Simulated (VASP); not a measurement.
Calculation: PBE GGA, VASP's PBE PAW potentials (set 64) (plane waves; VASP).

The input files of a VASP run:

File KPOINTS:
```
Automatic mesh
0
Gamma
1 1 1
0 0 0
```

POSCAR:
```
NSi63
1
   10.9370747000     0.0000000000     0.0000000000
    0.0000000000    10.9370747000     0.0000000000
    0.0000000000     0.0000000000    10.9370747000
Si N
63 1
Direct
  0.4999466826   0.9998314454   0.9997891819
  0.6240115591   0.1277886840   0.1276636999
  0.7493410735   0.2504616563   0.0005595552
  0.8720347180   0.3757279071   0.1277584573
  0.7492467853   0.0004465592   0.2505219266
  0.8718971927   0.1279332695   0.3758469240
  0.9999951896   0.9999475638   0.9999949715
  0.1248865001   0.1249353159   0.1249260297
  0.2504979885   0.2504230511   0.9991472778
  0.3753266241   0.3750464410   0.1256351658
  0.4999519416   0.4998742528   0.9998183660
  0.6245534165   0.6245627866   0.1259788924
  0.7494784937   0.7493074114   0.9994634205
  0.8751046356   0.8749576200   0.1248999731
  0.2504465115   0.9989376769   0.2504542338
  0.3752976904   0.1256514147   0.3751618436
  0.5007439152   0.2565959834   0.2566632362
  0.6072742960   0.3915676987   0.3920417931
  0.7427871266   0.4986344577   0.2570139694
  0.8739404687   0.6244684438   0.3752698517
  0.4999835091   0.9997399589   0.4999486174
  0.6246571813   0.1258542312   0.6246175279
  0.7427523533   0.2568525880   0.4989319960
  0.8739878491   0.3750826814   0.6244529313
  0.7495399197   0.9991528282   0.7494640742
  0.8751089667   0.1249529068   0.8750800456
  0.9998361465   0.4998761492   0.9997743089
  0.1275926317   0.6240675757   0.1274832868
  0.2505281997   0.7491505022   0.0003813732
  0.3757694341   0.8718198536   0.1275961328
  0.9991273028   0.2504404614   0.2505133269
  0.1256889966   0.3750107781   0.3753375813
  0.2564698914   0.5006705931   0.2564660259
  0.3916842490   0.6077116367   0.3916644200
  0.4987143992   0.7428380845   0.2567722943
  0.6244459050   0.8734988294   0.3753547683
  0.9998235216   0.9999714501   0.4998755484
  0.1277398082   0.1277693239   0.6240290614
  0.2567716727   0.2565109059   0.5007098400
  0.3922125451   0.3914005446   0.6072347522
  0.6081049371   0.6079318214   0.6077871425
  0.7432680169   0.7429793208   0.5010605722
  0.8723547566   0.8719220756   0.6241865805
  0.2505904389   0.0003825758   0.7492882667
  0.3759005502   0.1278891185   0.8719824402
  0.4990011494   0.2567749520   0.7428451979
  0.6245299510   0.3751194545   0.8739187672
  0.7431902429   0.5009429738   0.7430862279
  0.8721896713   0.6241724138   0.8721851801
  0.0005392139   0.7491887174   0.2504290380
  0.1276041531   0.8718397916   0.3758111874
  0.9999343747   0.4998501851   0.4999593923
  0.1260286404   0.6245002351   0.6245970670
  0.2567880334   0.7428133771   0.4987399026
  0.3754443926   0.8734396087   0.6244479045
  0.0006065687   0.2504262927   0.7492988844
  0.1277910526   0.3757003929   0.8719573483
  0.2571315714   0.4985240817   0.7426745021
  0.3754033485   0.6245009104   0.8736595094
  0.5013118477   0.7428957347   0.7430216172
  0.6242318670   0.8718725337   0.8722095064
  0.9994830988   0.7492709240   0.7494852370
  0.1248967651   0.8749465304   0.8750988563
  0.4997340659   0.4996664559   0.4995879893
```

INCAR:
```
# general
SYSTEM     = NSi63
PREC       = Normal
ENCUT      = 400
LREAL      = Auto   # projection in real space or not
LASPH      = .True.
ISYM       = 0
NELECT     = 259.0

# electronic loop
EDIFF      = 1E-6   # SCF stop (eV)
NELM       = 100
NELMIN     = 4
ALGO       = Fast

# smearing
ISMEAR     = 0
SIGMA      = 0.05   # width (eV)

# functional
GGA        = PE

# spin
ISPIN      = 2
MAGMOM     = 64*0.0156
NUPDOWN    = 1

# output
LWAVE      = .True.
LCHARG     = .False.
LORBIT     = 11   # lm-projected

# other
LHYPERFINE = .True.
```

POTCAR, in this order: Si N (PBE.64 set). Program: vasp_gam. Read from the step before: WAVECAR.

What VASP printed:

File OUTCAR:
```
 ion  position               nearest neighbor table
   1  0.500  1.000  1.000-  61 2.40   2 2.40  45 2.40  30 2.40
   2  0.624  0.128  0.128-   3 2.37   5 2.37   1 2.40  17 2.41
   3  0.749  0.250  0.001-   2 2.37   4 2.37  47 2.38  26 2.38
   4  0.872  0.376  0.128-  31 2.37   3 2.37  27 2.40  19 2.41
   5  0.749  0.000  0.251-   2 2.37   6 2.37  36 2.38  14 2.38
   6  0.872  0.128  0.376-  31 2.37   5 2.37  37 2.40  23 2.41
   7  1.000  1.000  1.000-  14 2.37  63 2.37  26 2.37   8 2.37
   8  0.125  0.125  0.125-   7 2.37  31 2.38   9 2.38  15 2.38
   9  0.250  0.250  0.999-  45 2.37  57 2.37  10 2.37   8 2.38
  10  0.375  0.375  0.126-  17 2.37  11 2.37  33 2.37   9 2.37
  11  0.500  0.500  1.000-  47 2.37  10 2.37  59 2.37  12 2.37
  12  0.625  0.625  0.126-  35 2.37  11 2.37  19 2.37  13 2.38
  13  0.749  0.749  0.999-  61 2.37  49 2.37  12 2.38  14 2.38
  14  0.875  0.875  0.125-   7 2.37  13 2.38  50 2.38   5 2.38
  15  0.250  0.999  0.250-  51 2.37  30 2.37  16 2.38   8 2.38
  16  0.375  0.126  0.375-  17 2.37  39 2.37  21 2.37  15 2.38
  17  0.501  0.257  0.257-  16 2.37  10 2.37  18 2.39   2 2.41
  18  0.607  0.392  0.392-  64 2.04  17 2.39  23 2.39  19 2.40
  19  0.743  0.499  0.257-  12 2.37  20 2.37  18 2.40   4 2.41
  20  0.874  0.624  0.375-  42 2.37  52 2.37  19 2.37  50 2.38
  21  0.500  1.000  0.500-  36 2.37  55 2.37  16 2.37  22 2.37
  22  0.625  0.126  0.625-  23 2.37  46 2.37  21 2.37  25 2.38
  23  0.743  0.257  0.499-  22 2.37  24 2.37  18 2.39   6 2.41
  24  0.874  0.375  0.624-  52 2.37  23 2.37  48 2.37  56 2.38
  25  0.750  0.999  0.749-  43 2.37  61 2.37  22 2.38  26 2.38
  26  0.875  0.125  0.875-   7 2.37  56 2.38   3 2.38  25 2.38
  27  1.000  0.500  1.000-  49 2.40  28 2.40   4 2.40  57 2.40
  28  0.128  0.624  0.127-  50 2.37  29 2.37  27 2.40  33 2.41
  29  0.251  0.749  0.000-  28 2.37  30 2.37  59 2.38  63 2.38
  30  0.376  0.872  0.128-  29 2.37  15 2.37   1 2.40  35 2.41
  31  0.999  0.250  0.251-   6 2.37   4 2.37  32 2.37   8 2.38
  32  0.126  0.375  0.375-  52 2.37  39 2.37  33 2.37  31 2.37
  33  0.256  0.501  0.256-  32 2.37  10 2.37  34 2.40  28 2.41
  34  0.392  0.608  0.392-  64 2.05  35 2.39  54 2.39  33 2.40
  35  0.499  0.743  0.257-  12 2.37  36 2.37  34 2.39  30 2.41
  36  0.624  0.873  0.375-  35 2.37  21 2.37  42 2.37   5 2.38
  37  1.000  1.000  0.500-  43 2.40  38 2.40   6 2.40  51 2.40
  38  0.128  0.128  0.624-  56 2.37  44 2.37  37 2.40  39 2.41
  39  0.257  0.257  0.501-  16 2.37  32 2.37  40 2.39  38 2.41
...
```

**OSZICAR**
```
       N       E                     dE             d eps       ncg     rms          rms(c)
DAV:   1    -0.330494282622E+03   -0.33049E+03   -0.64230E-05  1024   0.188E-02    0.114E-02
RMM:   2    -0.330494275389E+03    0.72329E-05   -0.30835E-05   661   0.804E-03    0.241E-03
RMM:   3    -0.330494275957E+03   -0.56778E-06   -0.87012E-06   612   0.412E-03    0.228E-03
RMM:   4    -0.330494275961E+03   -0.40091E-08   -0.11714E-06   427   0.198E-03
   1 F= -.33049428E+03 E0= -.33047966E+03  d E =-.292252E-01  mag=     1.0000
```

### OUTCAR
```
------------------------ aborting loop because EDIFF is reached ----------------------------------------
  FORCE on cell =-STRESS in cart. coord.  units (eV):
  Direction    XX          YY          ZZ          XY          YZ          ZX
  --------------------------------------------------------------------------------------
  Total        9.3762184      8.7725843      9.3420096      0.0256400     -0.0040143     -0.0042662
  in kB       11.4824552     10.7432231     11.4405620      0.0313996     -0.0049161     -0.0052245
  external PRESSURE =      11.2220801 kB  Pullay stress =       0.0000000 kB
  volume of cell :     1308.29
      direct lattice vectors                 reciprocal lattice vectors
    10.937074700  0.000000000  0.000000000     0.091432127  0.000000000  0.000000000
     0.000000000 10.937074700  0.000000000     0.000000000  0.091432127  0.000000000
     0.000000000  0.000000000 10.937074700     0.000000000  0.000000000  0.091432127
 POSITION                                       TOTAL-FORCE (eV/Angst)
 -----------------------------------------------------------------------------------
      5.46795     10.93523     10.93477        -0.002031     -0.000515     -0.000091
      6.82486      1.39763      1.39627        -0.001966     -0.000775      0.004840
      8.19560      2.73932      0.00612         0.005780      0.000212     -0.002066
      9.53751      4.10936      1.39730         0.001041      0.002139     -0.002634
      8.19457      0.00488      2.73998         0.002319      0.001267      0.001351
      9.53600      1.39922      4.11067        -0.003064     -0.002762      0.000378
     10.93702     10.93650     10.93702         0.001304      0.004613      0.001506
      1.36589      1.36643      1.36633        -0.003821     -0.002488     -0.004799
      2.73972      2.73890     10.92775        -0.006510     -0.002218      0.003385
      4.10498      4.10191      1.37408        -0.002867     -0.001559     -0.000599
      5.46801      5.46716     10.93509         0.002917      0.000240     -0.003534
      6.83079      6.83089      1.37784        -0.004376      0.000267     -0.015052
      8.19710      8.19523     10.93121         0.002408      0.000841      0.001077
      9.57108      9.56948      1.36604         0.000440      0.000141     -0.000500
      2.73915     10.92546      2.73924        -0.003099      0.007184     -0.002984
      4.10466      1.37426      4.10317         0.002858     -0.000546      0.005134
      5.47667      2.80641      2.80714         0.004571      0.003674      0.004432
      6.64180      4.28261      4.28779         0.010206      0.007436      0.005281
      8.12392      5.45360      2.81098        -0.003898      0.004169     -0.001038
      9.55835      6.82986      4.10435         0.011757      0.003614      0.001530
      5.46836     10.93423      5.46798         0.001000     -0.008256     -0.000512
      6.83192      1.37648      6.83149        -0.005990     -0.010306     -0.004789
      8.12354      2.80922      5.45686         0.002152      0.003130     -0.000526
      9.55887      4.10231      6.82969         0.005316      0.000287      0.005102
      8.19777     10.92781      8.19694        -0.000836      0.004635      0.000169
      9.57113      1.36662      9.57082         0.002600     -0.002458      0.001971
     10.93528      5.46718     10.93461        -0.001321     -0.008491      0.000002
      1.39549      6.82547      1.39429         0.007190     -0.004861      0.006894
      2.74005      8.19352      0.00417        -0.001711      0.005776     -0.000951
      4.10982      9.53516      1.39553         0.002904     -0.008033     -0.006039
     10.92753      2.73909      2.73988        -0.000319     -0.000196     -0.004374
      1.37467      4.10152      4.10510        -0.000745     -0.002956     -0.003407
      2.80503      5.47587      2.80499         0.011761      0.004461      0.010043
      4.28388      6.64659      4.28366         0.009492      0.004352      0.006039
      5.45448      8.12448      2.80834         0.004557     -0.003287      0.003738
      6.82961      9.55352      4.10528         0.006448      0.005311     -0.003345
     10.93514     10.93676      5.46718        -0.002108     -0.001670     -0.003997
      1.39710      1.39742      6.82505         0.006458     -0.001754     -0.003879
      2.80833      2.80548      5.47630         0.004742      0.002758      0.002299
      4.28966      4.28078      6.64137         0.001836      0.012359      0.007507
      6.65089      6.64900      6.64741        -0.012678      0.000021     -0.003204
      8.12918      8.12602      5.48014        -0.006752     -0.003257     -0.004918
      9.54101      9.53628      6.82678        -0.005883     -0.005996     -0.008615
      2.74073      0.00418      8.19502         0.000088      0.003992      0.000241
      4.11125      1.39873      9.53694        -0.001463     -0.005754     -0.004602
      5.45761      2.80837      8.12455        -0.002405      0.000708      0.001341
      6.83053      4.10271      9.55811         0.002806      0.000821      0.006320
      8.12833      5.47885      8.12719        -0.002633     -0.001857     -0.003179
      9.53920      6.82662      9.53915        -0.006095     -0.004454     -0.006806
      0.00590      8.19393      2.73896        -0.002805      0.001949     -0.001754
      1.39562      9.53538      4.11028        -0.002057     -0.006749     -0.000301
     10.93636      5.46690      5.46809        -0.001926     -0.002501     -0.000450
      1.37838      6.83021      6.83126        -0.014543      0.004058     -0.003734
      2.80851      8.12421      5.45476         0.002914     -0.003603      0.006495
      4.10626      9.55287      6.82963        -0.005840      0.010258      0.004458
      0.00663      2.73893      8.19514        -0.002813      0.001448      0.004368
      1.39766      4.10906      9.53666        -0.003916     -0.000495     -0.000022
      2.81227      5.45240      8.12269         0.001712      0.005828     -0.003215
      4.10581      6.83021      9.55528         0.004603      0.000750      0.011812
      5.48289      8.12511      8.12648        -0.009518     -0.005905     -0.005838
      6.82727      9.53574      9.53942        -0.004596     -0.005739     -0.001841
     10.93142      8.19483      8.19718         0.002709      0.001410      0.000316
      1.36601      9.56936      9.57102        -0.000861     -0.000640      0.000256
      5.46563      5.46489      5.46403         0.004556     -0.000027      0.005310
 -----------------------------------------------------------------------------------
    total drift:                               -0.005711     -0.054514     -0.026806
  FREE ENERGIE OF THE ION-ELECTRON SYSTEM (eV)
  ---------------------------------------------------
  free  energy   TOTEN  =      -330.4942759613 eV

  energy  without entropy=     -330.4650507735  energy(sigma->0) =     -330.47966337

 total charge

# of ion       s       p       d       tot
------------------------------------------
    1        0.761   0.911   0.000   1.672
    2        0.744   0.930   0.000   1.673
    3        0.741   0.946   0.000   1.686
    4        0.743   0.930   0.000   1.673
    5        0.742   0.944   0.000   1.686
    6        0.744   0.930   0.000   1.673
    7        0.738   0.951   0.000   1.690
    8        0.739   0.944   0.000   1.683
    9        0.741   0.946   0.000   1.686
   10        0.740   0.948   0.000   1.689
   11        0.739   0.949   0.000   1.687
   12        0.740   0.948   0.000   1.688
   13        0.741   0.946   0.000   1.686
   14        0.739   0.945   0.000   1.684
   15        0.742   0.945   0.000   1.687
   16        0.740   0.948   0.000   1.689
   17        0.742   0.931   0.000   1.673
   18        0.731   0.859   0.000   1.590
   19        0.744   0.929   0.000   1.673
   20        0.740   0.948   0.000   1.688
...
```
(Selected blocks of OUTCAR.)

At this cut-off the stress carries a Pulay error, which pulls relaxed volumes low. The cell is charged, with a uniform compensating background.  The supercell is sampled at Γ alone, which is coarse: total energies, pressure and levels can be off, energies of defects by several tenths of an eV.

The cell is a supercell with a defect, built from Si (diamond): N_Si, charge -2. The unpaired electron is spread over the silicon host instead of sitting at the nitrogen, so this is not a well-localised charge state of the defect. The nitrogen sits near the centre of its four silicon neighbours; an off-centre geometry, as known for neutral N_Si, may lie lower.
